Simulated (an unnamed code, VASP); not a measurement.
# HfN (HfN strained to the junction's net): VASP beside the unnamed code

Aim: how closely do two programs agree when they are given the same cell, functional and k mesh? The cell is generated by rule, not measured, and may not be a known phase. The structure shown is the end of the unnamed-code relaxation below.

Calculated with the unnamed code; plane waves, with VASP 6.6.1 beside it; PBE.

## Step 1: The starting structure

The structure is tetragonal, space group I4/mmm (No. 139). Conventional cell: a = 3.253 Å, b = 3.253 Å, c = 4.529 Å, α = 90.00°, β = 90.00°, γ = 90.00°. Nearest to N lie 6 Hf at 2.26 to 2.30 Å. Nearest to Hf lie 6 N at 2.26 to 2.30 Å. Farther neighbours and most contacts between anions are not listed.

## Step 2: unnamed code: relaxation, PBE

The unnamed code runs on its default PAW (the set named soft_2) files.

This run makes the geometry at which the two programs are then compared.

Contents of input.yaml:

```yaml
crystal:
  lattice:
    - [3.253, 0.0, 0.0]
    - [0.0, 3.253, 0.0]
    - [0.0, 0.0, 4.4806942971]
  atoms:
    - { symbol: "N", position: [0.0, 0.0, 0.0] }
    - { symbol: Hf, position: [0.5, 0.5, 0.0] }
    - { symbol: "N", position: [0.5, 0.5, 0.5] }
    - { symbol: Hf, position: [0.0, 0.0, 0.5] }
kpoints:
  mp_grid: { grid: [10, 10, 7] }
scf:
  occupations: { method: fermi_dirac, width: 0.1 }
  max_iter: 150
hamiltonian:
  xc: pbe
relax:
  f_tol: 0.01
  max_steps: 40
  cell: { fix: [a, b, angles] }
```

Run with:

```sh
$ dft run input.yaml --threads 8 --pin off --max-ram 24576MiB --backend cpu --events-out ev --progress --plain --runs-dir out
```

Numbers of over 12 decimals in the logs are rounded to 6 here.

Output:

```text
Engine: dft, aarch64-unknown-linux-gnu
Pseudopotentials: kind: paw
Pseudopotential: N, paw, valence charge 5, recommended cutoff 420 eV (normal), N.paw
Pseudopotential: Hf, paw, valence charge 26, recommended cutoff 420 eV (normal), Hf.paw
Functional definition: PBE
  parameter kappa = 0.804
  parameter beta = 0.066725
  exchange = pbe_x(kappa = kappa, mu = beta*pi^2/3)
  correlation = pbe_c(beta = beta)
Crystal: 4 atoms, lattice volume = 47.415 Å³
Basis set: ecut = 420 eV, 935 PW (Γ), exchange–correlation on 48×48×60 points (8 copies of the dense FFT grid, shifted against one another)
Bands: 38, of which v1, the nominal top of the filled ones, is band 31 counted from 1 (30 counted from 0)
Symmetry: 32 space group operations
Space group: I4/mmm (ITA 139), of the structure as read, at distance tolerance 3.6e-5 Å
k-points: 84 of 700
Non-local potential: N, projectors of the file, l = 0: 2, l = 1: 2, l = 2: 1
Non-local potential: Hf, projectors of the file, l = 0: 3, l = 1: 2, l = 2: 2, l = 3: 3
PAW form: soft (Blöchl's): semilocal exchange-correlation on the pseudo side does not see the compensation charge
PAW one-centre angular grid: N, 110 points (default); XC on 64 Gauss nodes
PAW one-centre angular grid: Hf, 590 points (default); XC on 64 Gauss nodes
Initial density: superposition of atomic densities (neutral atoms: chi_scale 0, normalization atom), corrected by the library's trained network
Initial wavefunctions: pseudopotential atomic-orbital guess
Functional: x = pbe(κ = 0.804, μ = 0.219515), c = pbe(β = 0.066725)
SCF iter   1: F=—  HF=-32217.366866 eV  |F-HF|=—  |Δ(HF+E_count)|=         —  Δρ=5.71e-3  dr2=1.90e-2  ethr=1.77e-3  ⟨swp⟩=4.7  Hψ=9935  notcnv=0  defer=6
preconditioner: auto → Kerker (q_TF=auto, 2.853 Å⁻¹)  [metal: Δε(μ)=0.034 eV  Ē_g=18.193 eV  σ=0.100 eV  W_gap=0.08  n_scr=20 (ndim 8)  ℏωp=41.1 eV  f_vac=0.000  D(μ)=1.38/eV (n_scr^D=6)]
SCF iter   2: F=—  HF=-32217.362434 eV  |F-HF|=—  |Δ(HF+E_count)|=   4.43e-3  Δρ=1.36e-3  dr2=9.25e-4  ethr=3.07e-5  ⟨swp⟩=2.0  Hψ=4989  notcnv=0  defer=14
SCF iter   3: F=—  HF=-32217.362183 eV  |F-HF|=—  |Δ(HF+E_count)|=   2.52e-4  Δρ=7.66e-4  dr2=1.80e-4  ethr=1.49e-6  ⟨swp⟩=2.3  Hψ=4779  notcnv=0  defer=14
SCF iter   4: F=—  HF=-32217.362152 eV  |F-HF|=—  |Δ(HF+E_count)|=   3.05e-5  Δρ=2.09e-4  dr2=1.13e-5  ethr=2.91e-7  ⟨swp⟩=2.0  Hψ=5763  notcnv=0  defer=14
SCF iter   5: F=—  HF=-32217.362288 eV  |F-HF|=—  |Δ(HF+E_count)|=   1.35e-4  Δρ=6.35e-5  dr2=8.91e-7  ethr=1.83e-8  ⟨swp⟩=2.8  Hψ=6116  notcnv=0  defer=14
SCF iter   6: F=—  HF=-32217.362287 eV  |F-HF|=—  |Δ(HF+E_count)|=   8.44e-7  Δρ=1.73e-5  dr2=9.77e-8  ethr=1.61e-10  ⟨swp⟩=6.0  Hψ=14823  notcnv=0
SCF iter   7: F=-32217.362287 eV  HF=-32217.362287 eV  |F-HF|=2.00e-8  |Δ(HF+E_count)|=   1.09e-8  Δρ=5.91e-6  dr2=1.38e-8  ethr=1.58e-10  ⟨swp⟩=4.5  Hψ=11766  notcnv=0
SCF 1 converged in 7 iterations: F = -32217.362287 eV  dr2 = 1.38e-8
  greatest PAW one-centre occupation: 0.998 electrons in one spin orbital (limit 2), on the Hf atom at site 3 (counted from 0), in its partial waves of l = 0
relax step   1: F+E_penalty+E_count = -32217.36228664 eV  Δ(F+E_penalty+E_count) = +0.000e0 eV  max|allowed force component| = 1.859e-28 eV/Å  Δτ_max = 0.0000 Å  P = -1.611 GPa  Ω = 47.415 Å³  fix = [a, b, alpha, beta, gamma]  reactions: a -5.773, b -5.773 GPa  (7 SCF iters, dr2 threshold 1.00e-7 eV, accepted)
[...]
relax step   3: F+E_penalty+E_count = -32217.37109378 eV  Δ(F+E_penalty+E_count) = -4.216e-4 eV  max|allowed force component| = 6.274e-30 eV/Å  Δτ_max = 0.0000 Å  P = -4.590 GPa  Ω = 47.925 Å³  energy of the carried Pulay correction = -1.562e-3 eV  fix = [a, b, alpha, beta, gamma]  reactions: a -6.856, b -6.856 GPa  (5 SCF iters, dr2 threshold 4.00e-7 eV, accepted)
[...]
relax step   4: F+E_penalty+E_count = -32217.37110901 eV  Δ(F+E_penalty+E_count) = -1.523e-5 eV  max|allowed force component| = 8.283e-30 eV/Å  Δτ_max = 0.0000 Å  P = -4.563 GPa  Ω = 47.920 Å³  energy of the carried Pulay correction = -1.547e-3 eV  fix = [a, b, alpha, beta, gamma]  reactions: a -6.846, b -6.846 GPa  (4 SCF iters, dr2 threshold 8.46e-9 eV, accepted)
[...]
relax step   5: F+E_penalty+E_count = -32217.37274094 eV  Δ(F+E_penalty+E_count) = -1.632e-3 eV  max|allowed force component| = 9.688e-30 eV/Å  Δτ_max = 0.0000 Å  P = -4.522 GPa  Ω = 47.920 Å³  fix = [a, b, alpha, beta, gamma]  reactions: a -6.819, b -6.819 GPa  stress off target by 7.15e-2 GPa on what of the cell is left free  SCF on the basis re-selected at this cell (its energy is not comparable with the rows above)  (6 SCF iters)
[...]
relax step   6: F+E_penalty+E_count = -32217.37272536 eV  Δ(F+E_penalty+E_count) = +1.558e-5 eV  max|allowed force component| = 3.254e-30 eV/Å  Δτ_max = 0.0000 Å  P = -4.553 GPa  Ω = 47.926 Å³  energy of the carried Pulay correction = -1.687e-5 eV  fix = [a, b, alpha, beta, gamma]  reactions: a -6.831, b -6.831 GPa  (3 SCF iters, dr2 threshold 1.28e-8 eV, accepted)
[...]
relax step   7: F+E_penalty+E_count = -32217.37274319 eV  Δ(F+E_penalty+E_count) = -1.784e-5 eV  max|allowed force component| = 1.263e-29 eV/Å  Δτ_max = 0.0000 Å  P = -4.553 GPa  Ω = 47.926 Å³  fix = [a, b, alpha, beta, gamma]  reactions: a -6.830, b -6.830 GPa  stress off target by 7.01e-4 GPa on what of the cell is left free  SCF on the basis re-selected at this cell (its energy is not comparable with the rows above)  (5 SCF iters)
basis re-selected at this cell: Δ(F+E_penalty+E_count) = -1.784e-5 eV, ΔP = +0.000 GPa vs the last step (what re-selecting the basis moved, of the pressure what is left beyond the Pulay correction that the steps carried, after the strain that the cell walked since its last selection, with what the two solves' SCF thresholds leave and, on support functions, any second-order correction that the steps lacked; it is no m [...]
SCF converged after 5 iterations
Free energy (F): -32217.372743 eV
Harris-Foulkes:  -32217.372743 eV  (|F-HF|=7.28e-12)
Internal energy: -32217.328465 eV  (E = F + TS)
E sigma→0 (E₀):  -32217.350604 eV
Entropy (-TS):   -0.044278 eV (-11.069 meV/atom)
Fermi energy:    23.000376 eV
--- Per-component energies (eV) ---
  E_band       = 303.968813
  E_kinetic    = 1108.721746
  E_local      = -9658.512458  (includes V_loc(G=0)·N_el)
  E_nonlocal   = -2397.654625
  E_hartree    = 4563.830932
  E_xc         = -721.824786
  E_vxc        = -687.753791  (∫ρ·V_xc dr)
  E_paw        = -14108.192203  (= ΣΔE_a)
  E_vpaw       = 2811.506094  (= ΣTr[D̂ρ^β])
  E_aug_tail   = 0.000193  (compensation charges beyond the density's cutoff)
  E_ewald      = -11003.697265
  E_smearing   = -0.044278  (= −TS)
  E_closure    = 0.000000  (closes the sum)
  Σ components = -32217.372743   (vs F -32217.372743, Δ=0.00e0)
--- Forces (eV/Å), atoms counted from 1 ---
  atom   1  N      0.00000000     0.00000000     0.00000000
  atom   2  Hf    -0.00000000     0.00000000     0.00000000
  atom   3  N     -0.00000000     0.00000000     0.00000000
  atom   4  Hf     0.00000000     0.00000000     0.00000000
  max |Σ_I F_I| component: 1.11e-29 eV/Å
--- Stress (GPa, compression-positive) ---
       -6.830341       0.000000       0.000000
        0.000000      -6.830341       0.000000
        0.000000       0.000000       0.000701
  P = ⅓ Tr σ = -4.5533 GPa (-45.533 kbar)
--- Relaxed structure (5 steps of the walk, 5 accepted, 2 SCFs on fresh bases) ---
  F+E_penalty+E_count = -32217.37274319 eV   max|allowed force component| = 1.263e-29 eV/Å   (the final SCF, on the basis selected at the relaxed cell)
  cell:  # Å, volume = 47.9255 Å³
    - [3.253, 0, 0]
    - [0, 3.253, 0]
    - [0, 0, 4.528965]
  atoms:
    - { symbol: N, position: [0, 0, 0] }
    - { symbol: Hf, position: [0.5, 0.5, 0] }
    - { symbol: N, position: [0.5, 0.5, 0.5] }
    - { symbol: Hf, position: [0, 0, 0.5] }
```

Run time: 6.1 s. Hardware: 8 threads of Arm Neoverse V2, shared host; peak memory 0.49 GiB.

## Step 3: VASP: single point, PBE

The same cell, functional, mesh and smearing now go to VASP, with its own data sets.

Lines of VASP's logs that name or quote its potential files are left out.

Contents of INCAR:

```
SYSTEM = HfN
PREC = Accurate
ENCUT = 600
EDIFF = 1E-06
NELM = 120
ISMEAR = -1
SIGMA = 0.1
LREAL = .FALSE.
ALGO = Normal
GGA = PE
NBANDS = 21
LASPH = .TRUE.
LORBIT = 11
LWAVE = .FALSE.
LCHARG = .FALSE.
ISIF = 2
GGA_COMPAT = .FALSE.
```

Contents of POSCAR:

```
HfN
1.0
    3.2530000000      0.0000000000      0.0000000000
    0.0000000000      3.2530000000      0.0000000000
    0.0000000000      0.0000000000      4.5289646382
N Hf
2 2
Direct
    0.0000000000      0.0000000000      0.0000000000
    0.5000000000      0.5000000000      0.5000000000
    0.5000000000      0.5000000000      0.0000000000
    0.0000000000      0.0000000000      0.5000000000
```

Contents of KPOINTS:

```
Automatic mesh
0
Gamma
10 10 7
0 0 0
```

The projector-augmented-wave data sets are N and Hf_pv (PBE family, release 64).

Run with:

```sh
$ mpirun -np 1 vasp_std
```

Output:

```text
[banner, memory and clock lines left out]
running    1 mpi-ranks, on    1 nodes
 distrk:  each k-point on    1 cores,    1 groups
 distr:  one band on    1 cores,    1 groups

 POSCAR found type information on POSCAR N Hf
 POSCAR found :  2 types and       4 ions
 LDA part: xc-table for (Slater+PW92), standard interpolation
 POSCAR, INCAR and KPOINTS ok, starting setup
 FFT: planning ... GRIDC
 FFT: planning ... GRID_SOFT
 FFT: planning ... GRID
 WAVECAR not read
 entering main loop
       N       E                     dE             d eps       ncg     rms          rms(c)
DAV:   1     0.124109818252E+03    0.12411E+03   -0.18169E+04  3528   0.159E+03
DAV:   2    -0.422961977517E+02   -0.16641E+03   -0.15819E+03  4561   0.357E+02
DAV:   3    -0.494381624086E+02   -0.71420E+01   -0.70443E+01  4611   0.586E+01
DAV:   4    -0.495278302009E+02   -0.89668E-01   -0.89088E-01  4451   0.669E+00
DAV:   5    -0.495296651942E+02   -0.18350E-02   -0.18325E-02  4550   0.683E-01    0.643E+01
DAV:   6    -0.436833688830E+02    0.58463E+01   -0.33495E+01  4092   0.303E+01    0.527E+01
DAV:   7    -0.435375538124E+02    0.14582E+00   -0.20255E+00  4151   0.908E+00    0.316E+01
DAV:   8    -0.435202515980E+02    0.17302E-01   -0.18126E-01  4145   0.342E+00    0.848E+00
DAV:   9    -0.435013027952E+02    0.18949E-01   -0.89849E-02  4313   0.178E+00    0.307E+00
DAV:  10    -0.435002588980E+02    0.10439E-02   -0.44300E-03  4359   0.463E-01    0.487E-01
DAV:  11    -0.435002623573E+02   -0.34593E-05   -0.42988E-04  4429   0.142E-01    0.318E-02
DAV:  12    -0.435002601239E+02    0.22335E-05   -0.16956E-05  4221   0.315E-02    0.196E-02
DAV:  13    -0.435002599153E+02    0.20858E-06   -0.11730E-06  3238   0.811E-03
   1 F= -.43500260E+02 E0= -.43478167E+02  d E =-.441858E-01
```

OUTCAR, selected parts (step 3):

```text
ion  position               nearest neighbor table
   1  0.000  0.000  0.000-   4 2.26   4 2.26   3 2.30   3 2.30   3 2.30   3 2.30
   2  0.500  0.500  0.500-   3 2.26   3 2.26   4 2.30   4 2.30   4 2.30   4 2.30
   3  0.500  0.500  0.000-   2 2.26   2 2.26   1 2.30   1 2.30   1 2.30   1 2.30   4 3.23   4 3.23
                             4 3.23   4 3.23   4 3.23   4 3.23   4 3.23   4 3.23
   4  0.000  0.000  0.500-   1 2.26   1 2.26   2 2.30   2 2.30   2 2.30   2 2.30   3 3.23   3 3.23
                             3 3.23   3 3.23   3 3.23   3 3.23   3 3.23   3 3.23

  LATTYP: Found a simple tetragonal cell.
 ALAT       =     3.2530000000
 C/A-ratio  =     1.3922424341

 Subroutine GETGRP returns: Found 16 space group operations
 (whereof 16 operations were pure point group operations)

The static configuration has the point symmetry D_4h.

 Found     84 irreducible k-points:

   k-points           NKPTS =     84   k-points in BZ     NKDIM =     84   number of bands    NBANDS=     21

   dimension x,y,z NGX =    28 NGY =   28 NGZ =   36
   dimension x,y,z NGXF=    56 NGYF=   56 NGZF=   72

   ENCUT  =  600.0 eV  44.10 Ry    6.64 a.u.   6.50  6.50  9.05*2*pi/ulx,y,z

   NELECT =      30.0000    total number of electrons

 k-points in reciprocal lattice and weights: Automatic mesh
   0.00000000  0.00000000  0.00000000       0.001
   0.10000000  0.00000000  0.00000000       0.006
   0.20000000  0.00000000  0.00000000       0.006
   0.30000000  0.00000000  0.00000000       0.006
   0.40000000  0.00000000  0.00000000       0.006
   0.50000000  0.00000000  0.00000000       0.003
   0.10000000  0.10000000  0.00000000       0.006
   0.20000000  0.10000000  0.00000000       0.011
   0.30000000  0.10000000  0.00000000       0.011
[...]
0.50000000  0.40000000  0.42857143       0.011
   0.50000000  0.50000000  0.42857143       0.003

 average (electrostatic) potential at core
       1 -61.8976       2 -61.8976       3 -35.2091       4 -35.2091

 E-fermi :   8.0704

 k-point     1 :       0.0000    0.0000    0.0000
  band No.  band energies     occupation
    ...
     14       5.0378      2.00000
     15       5.1075      2.00000
     16       7.6647      1.96601
     17       7.6647      1.96601
     18       7.8286      1.83636
     19       9.3630      0.00000
     20       9.8071      0.00000
     21      10.1550      0.00000

 k-point     2 :       0.1000    0.0000    0.0000
  band No.  band energies     occupation
    ...
     13       4.6162      2.00000
     14       4.8920      2.00000
     15       5.3058      2.00000
     16       7.7657      1.90930
     17       7.7711      1.90454
     18       8.2018      0.42363
     19       9.9658      0.00000
     20      10.3130      0.00000
     21      10.4536      0.00000

 k-point     3 :       0.2000    0.0000    0.0000
  band No.  band energies     occupation
    ...
     13       3.7948      2.00000
     14       4.3748      2.00000
     15       6.4614      2.00000
     16       8.0421      1.14080
     17       8.0863      0.92056
     18       9.0603      0.00010
     19      10.4569      0.00000
     20      11.5093      0.00000
     21      11.9227      0.00000

  Total       -2.7421223     -2.7421223     -0.7340565      0.0000000     -0.0000000     -0.0000000
  in kB      -91.6706570    -91.6706570    -24.5399130      0.0000000     -0.0000000     -0.0000000
  external PRESSURE =     -69.2937424 kB  Pullay stress =       0.0000000 kB

  energy-cutoff  :      600.00
  volume of cell :       47.93
      direct lattice vectors                 reciprocal lattice vectors
     3.253000000  0.000000000  0.000000000     0.307408546  0.000000000  0.000000000
     0.000000000  3.253000000  0.000000000     0.000000000  0.307408546  0.000000000
     0.000000000  0.000000000  4.528964638     0.000000000  0.000000000  0.220801017

 POSITION                                       TOTAL-FORCE (eV/Angst)
 -----------------------------------------------------------------------------------
      0.00000      0.00000      0.00000        -0.000000      0.000000      0.000000
      1.62650      1.62650      2.26448        -0.000000      0.000000     -0.000000
      1.62650      1.62650      0.00000         0.000000     -0.000000      0.000000
      0.00000      0.00000      2.26448        -0.000000      0.000000      0.000000
 -----------------------------------------------------------------------------------
    total drift:                                0.000000      0.000000      0.000000

  FREE ENERGIE OF THE ION-ELECTRON SYSTEM (eV)
  ---------------------------------------------------
  free  energy   TOTEN  =       -43.5002599153 eV

  energy  without entropy=      -43.4560740814  energy(sigma->0) =      -43.47816700

 total charge
# of ion       s       p       d       tot
------------------------------------------
    1        1.229   2.477   0.000   3.706
    2        1.229   2.477   0.000   3.706
    3        0.281   6.526   1.700   8.507
    4        0.281   6.526   1.700   8.507
--------------------------------------------------
tot          3.019  18.006   3.400  24.425

[... 3 further parts left out ...]
```

Harder data sets than Hf_pv exist (the GW ones), and pressures, volumes and forces can shift noticeably with them.

## Step 4: Differences

Known differences besides the potentials themselves: the data sets hold 62 valence electrons in the unnamed code (on its default PAW (the set named soft_2) files) and 30 in VASP; the cutoff is 420 eV in the unnamed code and 600 eV in VASP; the unnamed code's pressure holds a Pulay correction, VASP's none. Total energies have different zeros and are not compared.

Compared:

| quantity | unnamed code | VASP | difference |
| --- | --- | --- | --- |
| pressure (GPa) | -4.55 | -6.93 | +2.38 |

## Step 5: Further runs

Further runs change the set-up of one program: the unnamed code's method, potentials or start, or VASP's data sets, cutoff or form of LDA. The table gives that difference for each run.

| run | pressure (GPa) |
| --- | --- |
| as above | 2.4 |
| VASP with the data sets N and Hf_sv | 1.8 |

## Step 6: Results

| Quantity | Value |
| --- | --- |
| difference in pressure (single point, PBE) | 2.4 GPa |

**Reading.** The difference in pressure is 2.4 GPa (single point, PBE), beyond the 1 GPa picked in this series as the mark of a large difference. The data sets hold unlike numbers of valence electrons (62 in the unnamed code and 30 in VASP), so part of the differences may come from the potentials. For single point, PBE, no further run moves any of the tabulated differences by more than a quarter of its size. How closely two codes agree says nothing of how well the functional describes the real material.

[Lines on the potential files, build, host, timing and source positions are cut from VASP's logs without a mark.]

[Logs are printed without paths, hosts, clocks, repeated set-up lines and the standing remarks that a program may print on its own settings, such as how far it seeks lower states.]

[Hosts, paths, dates, database ids (printed as entryN), source tags and the programs' standing remarks are cut or masked in the printed files.]

[VASP runs that did not converge can be left out without a line of their own.]
